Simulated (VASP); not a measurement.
# InBi (F-43m) in VASP: further runs

InBi is run at these levels: PBEsol; tasks: electric field gradients.

All numbers are computed with VASP 6.6.1; they aren't measurements. Logs are shortened: lines on timing, memory, paths and dates and some standing lists are left out, and cuts for length are marked.

## 1. The cell of the first run

Symmetry: F-43m, No. 216, cubic system. The conventional cell has a = 5.708 Å, b = 5.708 Å, c = 5.708 Å, α = 90.00°, β = 90.00°, γ = 90.00°. In (site symmetry -43m) has 4 Bi at 2.47 Å within 3.3 Å. Within 3.3 Å of Bi (site symmetry -43m) lie 4 In at 2.47 Å.

## 2. Electric field gradients, PBEsol (23.24 Å³/atom)

INCAR

```
PREC = Accurate
ENCUT = 520
EDIFF = 1E-8
ISMEAR = -1
SIGMA = 0.05
LREAL = F
LASPH = T
NELM = 60
ALGO = Normal
ISIF = 2
LWAVE = F
LCHARG = F
GGA = PS
LEFG = T
NBANDS = 21
```

KPOINTS

```
Automatic mesh
0
Gamma
  9 9 9
```

POSCAR

```
InBi
1.0
    0.0000000000      2.8537867350      2.8537867350
    2.8537867350      0.0000000000      2.8537867350
    2.8537867350      2.8537867350      0.0000000000
In Bi
1 1
Direct
    0.0000000000      0.0000000000      0.0000000000
    0.7500000000      0.7500000000      0.7500000000
```

Potentials or basis: VASP PAW PBE potentials, release 64 (In_d, Bi_d).

Command:

```
$ cat potpaw_PBE.64/In_d/POTCAR potpaw_PBE.64/Bi_d/POTCAR > POTCAR
$ mpirun -np 1 vasp_std > vasp.out
```

OUTCAR:

```text
PREC = Accurate
   ENCUT = 520
   EDIFF = 1E-8
   ISMEAR = -1
   LREAL = F
   LASPH = T
   NELM = 60
   ISIF = 2
   GGA = PS

 ion  position               nearest neighbor table
   1  0.000  0.000  0.000-   2 2.47   2 2.47   2 2.47   2 2.47
   2  0.750  0.750  0.750-   1 2.47   1 2.47   1 2.47   1 2.47

  LATTYP: Found a face centered cubic cell.
 ALAT       =     5.7075734700

  Lattice vectors:

 A1 = (   0.0000000000,   2.8537867350,   2.8537867350)
 A2 = (   2.8537867350,   0.0000000000,   2.8537867350)
 A3 = (   2.8537867350,   2.8537867350,   0.0000000000)

Analysis of symmetry for initial positions (statically):
=====================================================================
 Subroutine PRICEL returns:
 Original cell was already a primitive cell.

 Routine SETGRP: Setting up the symmetry group for a
 face centered cubic supercell.

 Subroutine GETGRP returns: Found 24 space group operations
 (whereof 24 operations were pure point group operations)
 out of a pool of 48 trial point group operations.

The static configuration has the point symmetry T_d .

Analysis of symmetry for dynamics (positions and initial velocities):
=====================================================================
 Subroutine PRICEL returns:
 Original cell was already a primitive cell.

 Routine SETGRP: Setting up the symmetry group for a
 face centered cubic supercell.

 Subroutine GETGRP returns: Found 24 space group operations
 (whereof 24 operations were pure point group operations)
 out of a pool of 48 trial point group operations.

The dynamic configuration has the point symmetry T_d .

 Subroutine INISYM returns: Found 24 space group operations
 (whereof 24 operations are pure point group operations),
 and found     1 'primitive' translations

----------------------------------------------------------------------------------------

                                     Primitive cell

  volume of cell :      46.4830

  direct lattice vectors                    reciprocal lattice vectors
     0.000000000  2.853786735  2.853786735    -0.175205804  0.175205804  0.175205804
     2.853786735  0.000000000  2.853786735     0.175205804 -0.175205804  0.175205804
     2.853786735  2.853786735  0.000000000     0.175205804  0.175205804 -0.175205804

  length of vectors
     4.035863905  4.035863905  4.035863905     0.303465355  0.303465355  0.303465355

  position of ions in fractional coordinates (direct lattice)
     0.000000000  0.000000000  0.000000000
     0.750000000  0.750000000  0.750000000

  ion indices of the primitive-cell ions
   primitive index   ion index
                 1           1
                 2           2

----------------------------------------------------------------------------------------

 KPOINTS: Automatic mesh

Automatic generation of k-mesh.
 Grid dimensions read from file:
 generate k-points for:    9    9    9

 Generating k-lattice:

  Cartesian coordinates                     Fractional coordinates (reciprocal lattice)
    -0.019467312  0.019467312  0.019467312     0.111111111  0.000000000  0.000000000
     0.019467312 -0.019467312  0.019467312     0.000000000  0.111111111  0.000000000
     0.019467312  0.019467312 -0.019467312     0.000000000  0.000000000  0.111111111

  Length of vectors
     0.033718373  0.033718373  0.033718373

  Shift w.r.t. Gamma in fractional coordinates (k-lattice)
     0.000000000  0.000000000  0.000000000

 Subroutine IBZKPT returns following result:
 ===========================================

 Found     35 irreducible k-points:

 Following reciprocal coordinates:
            Coordinates               Weight
  0.000000  0.000000  0.000000      1.000000
  0.111111  0.000000  0.000000      8.000000
  0.222222  0.000000  0.000000      8.000000
  0.333333  0.000000  0.000000      8.000000
  0.444444  0.000000  0.000000      8.000000
  0.111111  0.111111  0.000000      6.000000
[... 16 lines left out ...]
 -0.333333  0.333333  0.000000     12.000000
  0.444444  0.444444  0.000000      6.000000
 [... further k-points ...]
   k-points           NKPTS =     35   k-points in BZ     NKDIM =     35   number of bands    NBANDS=     21
   number of dos      NEDOS =    301   number of ions     NIONS =      2
   total plane-waves  NPLWV =  27000
   dimension x,y,z NGX =    30 NGY =   30 NGZ =   30
   dimension x,y,z NGXF=    60 NGYF=   60 NGZF=   60
   ions per type =               1   1
   NGX,Y,Z   is equivalent  to a cutoff of  12.36, 12.36, 12.36 a.u.
   NGXF,Y,Z  is equivalent  to a cutoff of  24.72, 24.72, 24.72 a.u.
 SYSTEM =  unknown system
   PREC   = accura    normal or accurate (medium, high low for compatibility)
   ISTART =      0    job   : 0-new  1-cont  2-samecut
   ICHARG =      2    charge: 1-file 2-atom 10-const
   ISPIN  =      1    spin polarized calculation?
   LNONCOLLINEAR =      F non collinear calculations
   LSORBIT =      F    spin-orbit coupling
   LASPH  =      T    aspherical Exc in radial PAW
   ENCUT  =  520.0 eV  38.22 Ry    6.18 a.u.   7.50  7.50  7.50*2*pi/ulx,y,z
   NELM   =     60;   NELMIN=  2; NELMDL= -5     # of ELM steps
   EDIFF  = 0.1E-07   stopping-criterion for ELM
   LREAL  =      F    real-space projection
   EDIFFG = 0.1E-06   stopping-criterion for IOM
   NSW    =      0    number of steps for IOM
   IBRION =     -1    ionic relax: 0-MD 1-quasi-New 2-CG
   NFREE  =      0    steps in history (QN), initial steepest desc. (CG)
   ISIF   =      2    stress and relaxation
   ISYM   =      2    0-nonsym 1-usesym 2-fastsym
   POTIM  = 0.5000    time-step for ionic-motion
   TEBEG  =    0.0;   TEEND  =   0.0 temperature during run
   PSTRESS=    0.0 pullay stress
   NELECT =      28.0000    total number of electrons
   NUPDOWN=      -1.0000    fix difference up-down
   EMIN   =  10.00;   EMAX   =-10.00  energy-range for DOS
   EFERMI =   0.00;   METHOD = LEGACY
   ISMEAR =    -1;   SIGMA  =   0.05  broadening in eV -4-tet -1-fermi 0-gaus
   EFERMI_NEDOS =   21; number of points for ismear=-14 and -15
   IALGO  =     38    algorithm
   IMIX   =      4    mixing-type and parameters
     AMIX     =   0.40;   BMIX     =  1.00
     AMIX_MAG =   1.60;   BMIX_MAG =  1.00
  volume/ion in A,a.u.               =      23.24       156.84
  Fermi-wavevector in a.u.,A,eV,Ry     =   1.382598  2.612732 26.008596  1.911578
  Thomas-Fermi vector in A             =   2.507275
   LORBIT       =      0    0 simple, 1 ext, 2 COOP (PROOUT), +10 PAW based schemes
   GGA     = PS    functional components
   LHFCALC =     F    Hartree Fock is set to
   AEXX    =    0.0000 exact exchange contribution
   IVDW    =     0    specifies the selected vdW correction
   LEPSILON=     F    determine dielectric tensor
   LRPA    =     F    only Hartree local field effects (RPA)
 non-spin polarized calculation
  energy-cutoff  :      520.00
  volume of cell :       46.48
 maximum number of plane-waves:      1272
 NGX is ok and might be reduce to    30
   NGX = 15   NGY = 15   NGZ = 15

 number of electron      27.9999985 magnetization

 Free energy of the ion-electron system (eV)
  ---------------------------------------------------
  ext. energy  EPLUGINS =         0.00000000
  ---------------------------------------------------
  free energy    TOTEN  =        -3.91724668 eV

  energy without entropy =       -3.91634809  energy(sigma->0) =       -3.91679738

 E-fermi :  11.0549     XC(G=0): -11.0891

 val. band max:       11.0500960378   @ k =   0.4444   0.4444   0.0000
 cond. band min:      11.2276851710   @ k =   0.0000   0.0000   0.0000
 fundamental gap:      0.1775891332
 Fermi energy:        11.0549128537

 k-point     1 :       0.0000    0.0000    0.0000
  band No.  band energies     occupation
      1     -13.0163      2.00000
      2     -13.0163      2.00000
      3     -13.0163      2.00000
      4     -12.8786      2.00000
      5     -12.8786      2.00000
      6      -5.4338      2.00000
[... 13 lines left out ...]
     20      18.8752      0.00000
     21      18.8752      0.00000

 k-point     2 :       0.1111    0.0000    0.0000
  band No.  band energies     occupation
      1     -13.0171      2.00000
      2     -13.0163      2.00000
      3     -13.0163      2.00000
      4     -12.8754      2.00000
      5     -12.8754      2.00000
      6      -5.5325      2.00000
[... 13 lines left out ...]
     20      18.4546      0.00000
     21      18.4546      0.00000
[... 487 lines left out ...]
      5     -12.8367      2.00000
      6      -5.9506      2.00000
[... 13 lines left out ...]
     20      19.4283      0.00000
     21      22.6438      0.00000

 k-point    24 :       0.4444    0.4444    0.0000
  band No.  band energies     occupation
      1     -13.0493      2.00000
      2     -12.9964      2.00000
      3     -12.9964      2.00000
      4     -12.8849      2.00000
      5     -12.8188      2.00000
      6      -5.9640      2.00000
[... 13 lines left out ...]
     20      22.7917      0.00000
     21      23.7691      0.00000

 [... further k-points ...]
[... 5 lines left out ...]
  --------------------------------------------------------------------------------------
  -------------------------------------------------------------------------------------
  Total       16.4861723     16.4861723     16.4861723      0.0000000      0.0000000      0.0000000
  in kB      568.2453325    568.2453325    568.2453325      0.0000000      0.0000000      0.0000000
  external PRESSURE =     568.2453325 kB  Pullay stress =       0.0000000 kB

 VOLUME and BASIS-vectors are now :
 -----------------------------------------------------------------------------
  energy-cutoff  :      520.00
  volume of cell :       46.48
      direct lattice vectors                 reciprocal lattice vectors
     0.000000000  2.853786735  2.853786735    -0.175205804  0.175205804  0.175205804
     2.853786735  0.000000000  2.853786735     0.175205804 -0.175205804  0.175205804
     2.853786735  2.853786735  0.000000000     0.175205804  0.175205804 -0.175205804

 POSITION                                       TOTAL-FORCE (eV/Angst)
 -----------------------------------------------------------------------------------
      0.00000      0.00000      0.00000         0.000000      0.000000      0.000000
      4.28068      4.28068      4.28068        -0.000000     -0.000000     -0.000000
 -----------------------------------------------------------------------------------
    total drift:                                0.000000      0.000000      0.000000

  FREE ENERGIE OF THE ION-ELECTRON SYSTEM (eV)
  ---------------------------------------------------
  free  energy   TOTEN  =        -3.9172466794 eV

  energy  without entropy=       -3.9163480868  energy(sigma->0) =       -3.91679738

 Electric field gradients (V/A^2)
---------------------------------------------------------------------
 ion       V_xx      V_yy      V_zz      V_xy      V_xz      V_yz
---------------------------------------------------------------------
   1      -0.000    -0.000     0.000    -0.001    -0.001    -0.001
   2      -0.000    -0.000     0.000    -0.000    -0.000    -0.000
---------------------------------------------------------------------

 Electric field gradients after diagonalization (V/A^2)
 (convention: |V_zz| > |V_xx| > |V_yy|)
----------------------------------------------------------------------
 ion       V_xx      V_yy      V_zz     asymmetry (V_yy - V_xx)/ V_zz
----------------------------------------------------------------------
   1       0.001     0.001    -0.002       0.000
   2       0.000     0.000    -0.000       0.000
----------------------------------------------------------------------

           NMR quadrupolar parameters

 Cq : quadrupolar parameter    Cq=e*Q*V_zz/h
 eta: asymmetry parameters     (V_yy - V_xx)/ V_zz
 Q  : nuclear electric quadrupole moment in mb (millibarn)
----------------------------------------------------------------------
 ion       Cq(MHz)       eta       Q (mb)
----------------------------------------------------------------------
   1      -0.000       0.000       1.000
   2      -0.000       0.000       1.000
----------------------------------------------------------------------
```

Run time: 18 s. Hardware: 1 thread of AMD EPYC 9R45 (Zen 5), shared host; peak memory 0.16 GiB.

What came out:

* Free energy: -3.9172 eV
* Pressure: 56.8 GPa
* Band gap on the k mesh: zero (bands 14 and 15 overlap by 0.18 eV)
* Largest electric field gradient by atom: under 0.05 V/Å² on every atom

Levels at points of the mesh, in eV from the Fermi level:
| k point | band 10 | band 11 | band 12 | band 13 | band 14 | band 15 | band 16 | band 17 | band 18 | band 19 |
| --- | --- | --- | --- | --- | --- | --- | --- | --- | --- | --- |
| (0.00, 0.00, 0.00) | -16.20 | -15.59 | 0.17 | 0.17 | 0.17 | 0.59 | 2.83 | 2.83 | 2.83 | 4.92 |

Caveat: the cell stands under pressure; the PAW data sets were made with another functional, which shifts forces and pressure a little; spin-orbit coupling is left out, which moves the levels of the heavy elements.

## 3. Electric field gradients, PBEsol (23.24 Å³/atom)

INCAR

```
SYSTEM = InBi
PREC = Accurate
ENCUT = 520
EDIFF = 1E-8
ISMEAR = -1
SIGMA = 0.05
LREAL = .False.
LASPH = .True.
NELM = 100
ALGO = Normal
ISIF = 2
LWAVE = .False.
LCHARG = .False.
GGA = PS
LEFG = .True.
NBANDS = 21
```

KPOINTS

```
regular mesh
0
Gamma
  9 9 9
  0 0 0
```

POSCAR is that of step 2.

Potentials or basis: VASP PAW PBE potentials, release 64 (In_d, Bi_d).

Command:

```
$ cat potpaw_PBE.64/In_d/POTCAR potpaw_PBE.64/Bi_d/POTCAR > POTCAR
$ mpirun -np 1 vasp_std > vasp.out
```

OUTCAR:

```text
SYSTEM = InBi
   PREC = Accurate
   ENCUT = 520
   EDIFF = 1E-8
   ISMEAR = -1
   LREAL = .False.
   LASPH = .True.
   NELM = 100
   ISIF = 2
   GGA = PS

 ion  position               nearest neighbor table
   1  0.000  0.000  0.000-   2 2.47   2 2.47   2 2.47   2 2.47
   2  0.750  0.750  0.750-   1 2.47   1 2.47   1 2.47   1 2.47

  LATTYP: Found a face centered cubic cell.
 ALAT       =     5.7075734700

  Lattice vectors:

 A1 = (   0.0000000000,   2.8537867350,   2.8537867350)
 A2 = (   2.8537867350,   0.0000000000,   2.8537867350)
[... 788 lines left out ...]
  ---------------------------------------------------
  free  energy   TOTEN  =        -3.9172466794 eV

  energy  without entropy=       -3.9163480868  energy(sigma->0) =       -3.91679738

 Electric field gradients (V/A^2)
---------------------------------------------------------------------
 ion       V_xx      V_yy      V_zz      V_xy      V_xz      V_yz
---------------------------------------------------------------------
   1      -0.000    -0.000     0.000    -0.001    -0.001    -0.001
   2      -0.000    -0.000     0.000    -0.000    -0.000    -0.000
---------------------------------------------------------------------

 Electric field gradients after diagonalization (V/A^2)
 (convention: |V_zz| > |V_xx| > |V_yy|)
----------------------------------------------------------------------
 ion       V_xx      V_yy      V_zz     asymmetry (V_yy - V_xx)/ V_zz
----------------------------------------------------------------------
   1       0.001     0.001    -0.002       0.000
   2       0.000     0.000    -0.000       0.000
----------------------------------------------------------------------

           NMR quadrupolar parameters

 Cq : quadrupolar parameter    Cq=e*Q*V_zz/h
 eta: asymmetry parameters     (V_yy - V_xx)/ V_zz
 Q  : nuclear electric quadrupole moment in mb (millibarn)
----------------------------------------------------------------------
 ion       Cq(MHz)       eta       Q (mb)
----------------------------------------------------------------------
   1      -0.000       0.000       1.000
   2      -0.000       0.000       1.000
----------------------------------------------------------------------
```

stdout:

```text
POSCAR found type information on POSCAR InBi
 POSCAR found :  2 types and       2 ions
 scaLAPACK will be used
 -----------------------------------------------------------------------------
|                                                                             |
|                                                                             |
|     You enforced a specific xc type in the INCAR file but a different       |
|     I HOPE YOU KNOW WHAT YOU ARE DOING!                                     |
|                                                                             |
 -----------------------------------------------------------------------------

 LDA part: xc-table for (Slater+PW92), standard interpolation
 POSCAR, INCAR and KPOINTS ok, starting setup
 FFT: planning ... GRIDC
 FFT: planning ... GRID_SOFT
 FFT: planning ... GRID
 WAVECAR not read
 entering main loop
ion   1

ion   2
```

Wall time 18 s (1 thread of AMD EPYC 9R45 (Zen 5), shared host); peak memory 0.15 GiB.

Results:

```
Free energy                             : -3.9172 eV
Pressure                                : 56.8 GPa
Band gap on the k mesh                  : zero (bands 14 and 15 overlap by 0.18 eV)
Largest electric field gradient by atom : under 0.05 V/Å² on every atom
```

Caveat: the cell stands under pressure; the PAW data sets were made with another functional, which shifts forces and pressure a little; spin-orbit coupling is left out, which moves the levels of the heavy elements.

The gap in the log of VASP goes by the Fermi energy; the results here count the filled bands.